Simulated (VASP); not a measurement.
# AgPt2 in VASP: single point with PBEsol

Aim: the single point of AgPt2 with PBEsol.

All numbers are computed with VASP 6.6.1; they aren't measurements. Logs are shortened: lines on timing, memory, paths and dates and some standing lists are left out, and cuts for length are marked.

## (1) The structure

The cell holds a slab with vacuum, 9 atoms: a = 2.775 Å, b = 2.775 Å, c = 35.124 Å, α = 90.00°, β = 90.00°, γ = 60.00°.

The cell was built by a generator and needn't be a form met in nature.

## (2) Single point, PBEsol

INCAR

```
PREC = Accurate
ENCUT = 520
EDIFF = 1E-6
ISMEAR = 0
SIGMA = 0.1
LREAL = F
LASPH = T
NELM = 100
ALGO = Fast
ISIF = 2
LWAVE = F
LCHARG = F
LDIPOL = T
IDIPOL = 3
DIPOL = 0.5 0.5 0.500
GGA = PS
NBANDS = 56
```

KPOINTS

```
regular mesh
0
Gamma
  18 18 1
```

POSCAR

```
AgPt2
1.0
    2.7746870094      0.0000000000      0.0000000000
    1.3873435047      2.4029494377      0.0000000000
    0.0000000000      0.0000000000     35.1241796504
Pt Ag
6 3
Direct
    0.0000000000      0.0000000000      0.2403489098
    0.3333333333      0.3333333333      0.3052216864
    0.6666666667      0.6666666667      0.3691499578
    0.0000000000      0.0000000000      0.4331391202
    0.3333333333      0.3333333333      0.4975319055
    0.6666666667      0.6666666667      0.5626114683
    0.0000000000      0.0000000000      0.6291619231
    0.3333333333      0.3333333333      0.6970581299
    0.6666666667      0.6666666667      0.7657768991
```

Potentials or basis: VASP PAW PBE potentials, release 64 (Pt, Ag).

On the command line:

```bash
$ cat potpaw_PBE.64/Pt/POTCAR potpaw_PBE.64/Ag/POTCAR > POTCAR
$ mpirun -np 1 vasp_std > vasp.out
```

OUTCAR:

```text
PREC = Accurate
   ENCUT = 520
   EDIFF = 1E-6
   ISMEAR = 0
   LREAL = F
   LASPH = T
   NELM = 100
   ISIF = 2
   GGA = PS

 ion  position               nearest neighbor table
   1  0.000  0.000  0.240-   2 2.79   2 2.79   2 2.79
   2  0.333  0.333  0.305-   3 2.76   3 2.76   3 2.76   1 2.79   1 2.79   1 2.79
   3  0.667  0.667  0.369-   2 2.76   2 2.76   2 2.76   4 2.76   4 2.76   4 2.76
   4  0.000  0.000  0.433-   3 2.76   3 2.76   3 2.76   5 2.77   5 2.77   5 2.77
   5  0.333  0.333  0.498-   4 2.77   4 2.77   4 2.77   6 2.79   6 2.79   6 2.79
   6  0.667  0.667  0.563-   5 2.79   5 2.79   5 2.79   7 2.83   7 2.83   7 2.83
   7  0.000  0.000  0.629-   6 2.83   6 2.83   6 2.83   8 2.87   8 2.87   8 2.87
   8  0.333  0.333  0.697-   7 2.87   7 2.87   7 2.87   9 2.90   9 2.90   9 2.90
   9  0.667  0.667  0.766-   8 2.90   8 2.90   8 2.90

  LATTYP: Found a hexagonal cell.
 ALAT       =     2.7746870094
 C/A-ratio  =    12.6587898135

  Lattice vectors:

 A1 = (  -1.3873435047,  -2.4029494377,   0.0000000000)
 A2 = (   2.7746870094,   0.0000000000,   0.0000000000)
 A3 = (   0.0000000000,   0.0000000000,  35.1241796504)

Analysis of symmetry for initial positions (statically):
=====================================================================
 Subroutine PRICEL returns:
 Original cell was already a primitive cell.

 Routine SETGRP: Setting up the symmetry group for a
 hexagonal supercell.

 Subroutine GETGRP returns: Found  6 space group operations
 (whereof  6 operations were pure point group operations)
 out of a pool of 24 trial point group operations.

The static configuration has the point symmetry C_3v.

Analysis of symmetry for dynamics (positions and initial velocities):
=====================================================================
 Subroutine PRICEL returns:
 Original cell was already a primitive cell.

 Routine SETGRP: Setting up the symmetry group for a
 hexagonal supercell.

 Subroutine GETGRP returns: Found  6 space group operations
 (whereof  6 operations were pure point group operations)
 out of a pool of 24 trial point group operations.

The dynamic configuration has the point symmetry C_3v.

 Subroutine INISYM returns: Found  6 space group operations
 (whereof  6 operations are pure point group operations),
 and found     1 'primitive' translations

----------------------------------------------------------------------------------------

                                     Primitive cell

  volume of cell :     234.1881

  direct lattice vectors                    reciprocal lattice vectors
     2.774687009  0.000000000  0.000000000     0.360401010 -0.208077620  0.000000000
     1.387343505  2.402949438  0.000000000     0.000000000  0.416155240  0.000000000
     0.000000000  0.000000000 35.124179650     0.000000000  0.000000000  0.028470416

  length of vectors
     2.774687009  2.774687009 35.124179650     0.416155240  0.416155240  0.028470416

  position of ions in fractional coordinates (direct lattice)
     0.000000000  0.000000000  0.240348910
     0.333333333  0.333333333  0.305221686
     0.666666667  0.666666667  0.369149958
     0.000000000  0.000000000  0.433139120
     0.333333333  0.333333333  0.497531905
     0.666666667  0.666666667  0.562611468
     0.000000000  0.000000000  0.629161923
     0.333333333  0.333333333  0.697058130
     0.666666667  0.666666667  0.765776899

  ion indices of the primitive-cell ions
   primitive index   ion index
                 1           1
                 2           2
                 3           3
                 4           4
                 5           5
                 6           6
                 7           7
                 8           8
                 9           9

----------------------------------------------------------------------------------------

 KPOINTS: regular mesh

Automatic generation of k-mesh.
 Grid dimensions read from file:
 generate k-points for:   18   18    1

 Generating k-lattice:

  Cartesian coordinates                     Fractional coordinates (reciprocal lattice)
     0.020022278 -0.011559868  0.000000000     0.055555556  0.000000000  0.000000000
     0.000000000  0.023119736  0.000000000     0.000000000  0.055555556  0.000000000
     0.000000000  0.000000000  0.028470416     0.000000000  0.000000000  1.000000000

  Length of vectors
     0.023119736  0.023119736  0.028470416

  Shift w.r.t. Gamma in fractional coordinates (k-lattice)
     0.000000000  0.000000000  0.000000000

 Subroutine IBZKPT returns following result:
 ===========================================

 Found     37 irreducible k-points:

 Following reciprocal coordinates:
            Coordinates               Weight
  0.000000  0.000000  0.000000      1.000000
  0.055556  0.000000  0.000000      6.000000
  0.111111  0.000000  0.000000      6.000000
  0.166667  0.000000  0.000000      6.000000
  0.222222  0.000000  0.000000      6.000000
  0.277778  0.000000  0.000000      6.000000
[... 16 lines left out ...]
  0.444444  0.111111  0.000000     12.000000
  0.500000  0.111111  0.000000     12.000000
 [... further k-points ...]
   k-points           NKPTS =     37   k-points in BZ     NKDIM =     37   number of bands    NBANDS=     56
   number of dos      NEDOS =    301   number of ions     NIONS =      9
   total plane-waves  NPLWV = 155520
   dimension x,y,z NGX =    24 NGY =   24 NGZ =  270
   dimension x,y,z NGXF=    48 NGYF=   48 NGZF=  540
   ions per type =               6   3
   NGX,Y,Z   is equivalent  to a cutoff of  14.38, 14.38, 12.78 a.u.
   NGXF,Y,Z  is equivalent  to a cutoff of  28.76, 28.76, 25.56 a.u.
 SYSTEM =  unknown system
   PREC   = accura    normal or accurate (medium, high low for compatibility)
   ISTART =      0    job   : 0-new  1-cont  2-samecut
   ICHARG =      2    charge: 1-file 2-atom 10-const
   ISPIN  =      1    spin polarized calculation?
   LNONCOLLINEAR =      F non collinear calculations
   LSORBIT =      F    spin-orbit coupling
   LASPH  =      T    aspherical Exc in radial PAW
   ENCUT  =  520.0 eV  38.22 Ry    6.18 a.u.   5.16  5.16 65.31*2*pi/ulx,y,z
   NELM   =    100;   NELMIN=  2; NELMDL= -5     # of ELM steps
   EDIFF  = 0.1E-05   stopping-criterion for ELM
   LREAL  =      F    real-space projection
   EDIFFG = 0.1E-04   stopping-criterion for IOM
   NSW    =      0    number of steps for IOM
   IBRION =     -1    ionic relax: 0-MD 1-quasi-New 2-CG
   NFREE  =      0    steps in history (QN), initial steepest desc. (CG)
   ISIF   =      2    stress and relaxation
   ISYM   =      2    0-nonsym 1-usesym 2-fastsym
   POTIM  = 0.5000    time-step for ionic-motion
   TEBEG  =    0.0;   TEEND  =   0.0 temperature during run
   PSTRESS=    0.0 pullay stress
   NELECT =      93.0000    total number of electrons
   NUPDOWN=      -1.0000    fix difference up-down
   EMIN   =  10.00;   EMAX   =-10.00  energy-range for DOS
   EFERMI =   0.00;   METHOD = LEGACY
   ISMEAR =     0;   SIGMA  =   0.10  broadening in eV -4-tet -1-fermi 0-gaus
   EFERMI_NEDOS =   21; number of points for ismear=-14 and -15
   IALGO  =     68    algorithm
   IMIX   =      4    mixing-type and parameters
     AMIX     =   0.40;   BMIX     =  1.00
     AMIX_MAG =   1.60;   BMIX_MAG =  1.00
  volume/ion in A,a.u.               =      26.02       175.60
  Fermi-wavevector in a.u.,A,eV,Ry     =   1.203319  2.273944 19.700927  1.447977
  Thomas-Fermi vector in A             =   2.339076
   LORBIT       =      0    0 simple, 1 ext, 2 COOP (PROOUT), +10 PAW based schemes
   GGA     = PS    functional components
   LHFCALC =     F    Hartree Fock is set to
   AEXX    =    0.0000 exact exchange contribution
   IVDW    =     0    specifies the selected vdW correction
   LEPSILON=     F    determine dielectric tensor
   LRPA    =     F    only Hartree local field effects (RPA)
 non-spin polarized calculation
 RMM-DIIS sequential band-by-band and
 Gauss-broadening in eV      SIGMA  =   0.10
  energy-cutoff  :      520.00
  volume of cell :      234.19
 maximum number of plane-waves:      6341
 NGX is ok and might be reduce to    24
   NGX = 11   NGY = 11   NGZ =131

 dipolmoment           0.000000      0.000000      0.000055 electrons x Angstroem

 number of electron      92.9999998 magnetization

 dipolmoment           0.000000      0.000000     -0.040654 electrons x Angstroem

 Free energy of the ion-electron system (eV)
  ---------------------------------------------------
  ext. energy  EPLUGINS =         0.00000000
  ---------------------------------------------------
  free energy    TOTEN  =       -50.52263414 eV

  energy without entropy =      -50.46003945  energy(sigma->0) =      -50.49133679

 E-fermi :   4.0145     XC(G=0):  -8.3877

 val. band max:        4.0125243790   @ k =   0.4444   0.0000   0.0000
 cond. band min:       4.0182675271   @ k =   0.4444   0.0000   0.0000
 fundamental gap:      0.0057431481
 Fermi energy:         4.0145296982

 k-point     1 :       0.0000    0.0000    0.0000
  band No.  band energies     occupation
      1      -6.0655      2.00000
      2      -5.3881      2.00000
      3      -4.5787      2.00000
      4      -3.9300      2.00000
      5      -3.6112      2.00000
      6      -3.3529      2.00000
[... 48 lines left out ...]
     55       4.2140      0.00478
     56       8.2390      0.00000

 k-point     2 :       0.0556    0.0000    0.0000
  band No.  band energies     occupation
      1      -5.9560      2.00000
      2      -5.2815      2.00000
      3      -4.4745      2.00000
      4      -3.8301      2.00000
      5      -3.5094      2.00000
      6      -3.2510      2.00000
[... 48 lines left out ...]
     55       4.9919      0.00000
     56       8.3064      0.00000

 k-point     3 :       0.1111    0.0000    0.0000
  band No.  band energies     occupation
      1      -5.6360      2.00000
      2      -4.9724      2.00000
      3      -4.1757      2.00000
      4      -3.5453      2.00000
      5      -3.2193      2.00000
      6      -2.9615      2.00000
[... 1172 lines left out ...]
 k-point    23 :       0.4444    0.1111    0.0000
  band No.  band energies     occupation
      1      -2.9325      2.00000
      2      -2.5825      2.00000
      3      -2.5209      2.00000
      4      -2.4411      2.00000
      5      -2.3408      2.00000
      6      -2.2693      2.00000
[... 48 lines left out ...]
     55       9.9360      0.00000
     56      10.3937      0.00000

 k-point    24 :       0.5000    0.1111    0.0000
  band No.  band energies     occupation
      1      -2.9045      2.00000
      2      -2.6967      2.00000
      3      -2.5724      2.00000
      4      -2.4871      2.00000
      5      -2.4244      2.00000
      6      -2.2771      2.00000
[... 48 lines left out ...]
     55       9.0506      0.00000
     56       9.6639      0.00000

 [... further k-points ...]

------------------------ aborting loop because EDIFF is reached ----------------------------------------

 vacuum level on the upper side and lower side of the slab       (xc-potential included)        -0.744         0.437

  FORCE on cell =-STRESS in cart. coord.  units (eV):
  Direction    XX          YY          ZZ          XY          YZ          ZX
  --------------------------------------------------------------------------------------
  -------------------------------------------------------------------------------------
  Total       -1.9262763     -1.9262763     -0.4031978      0.0000000      0.0000000      0.0000000
  in kB      -13.1784501    -13.1784501     -2.7584422      0.0000000      0.0000000      0.0000000
  external PRESSURE =      -9.7051142 kB  Pullay stress =       0.0000000 kB

 VOLUME and BASIS-vectors are now :
 -----------------------------------------------------------------------------
  energy-cutoff  :      520.00
  volume of cell :      234.19
      direct lattice vectors                 reciprocal lattice vectors
     2.774687009  0.000000000  0.000000000     0.360401010 -0.208077620  0.000000000
     1.387343505  2.402949438  0.000000000     0.000000000  0.416155240  0.000000000
     0.000000000  0.000000000 35.124179650     0.000000000  0.000000000  0.028470416

 POSITION                                       TOTAL-FORCE (eV/Angst)
 -----------------------------------------------------------------------------------
      0.00000      0.00000      8.44206        -0.000000      0.000000      0.026559
      1.38734      0.80098     10.72066        -0.000000      0.000000     -0.003911
      2.77469      1.60197     12.96609         0.000000      0.000000     -0.002939
      0.00000      0.00000     15.21366         0.000000     -0.000000     -0.000869
      1.38734      0.80098     17.47540        -0.000000     -0.000000     -0.005748
      2.77469      1.60197     19.76127        -0.000000      0.000000     -0.003250
      0.00000      0.00000     22.09880        -0.000000      0.000000     -0.001335
      1.38734      0.80098     24.48359        -0.000000      0.000000     -0.002648
      2.77469      1.60197     26.89729         0.000000      0.000000     -0.005860
 -----------------------------------------------------------------------------------
    total drift:                               -0.000000     -0.000000      0.000605

  FREE ENERGIE OF THE ION-ELECTRON SYSTEM (eV)
  ---------------------------------------------------
  free  energy   TOTEN  =       -50.5226341400 eV

  energy  without entropy=      -50.4600394476  energy(sigma->0) =      -50.49133679

 vacuum level on the upper side and lower side of the slab         8.459         9.627
```

Wall time 44 min (1 thread of Intel Xeon Platinum 8488C (Sapphire Rapids), shared host); peak memory 0.65 GiB.

What came out:

```
Free energy            : -50.5226 eV
Largest force          : 0.027 eV/Å
Band gap on the k mesh : none (metal or under the smearing width)
```

Forces in eV/Å, atoms in the order of the input:
```
Pt   0.000  0.000  0.027
Pt   0.000  0.000 -0.004
Pt   0.000  0.000 -0.003
Pt   0.000  0.000 -0.001
Pt   0.000  0.000 -0.006
Pt   0.000  0.000 -0.003
Ag   0.000  0.000 -0.001
Ag   0.000  0.000 -0.003
Ag   0.000  0.000 -0.006
```

Caveat: the PAW data sets were made with another functional, which shifts forces and pressure a little.
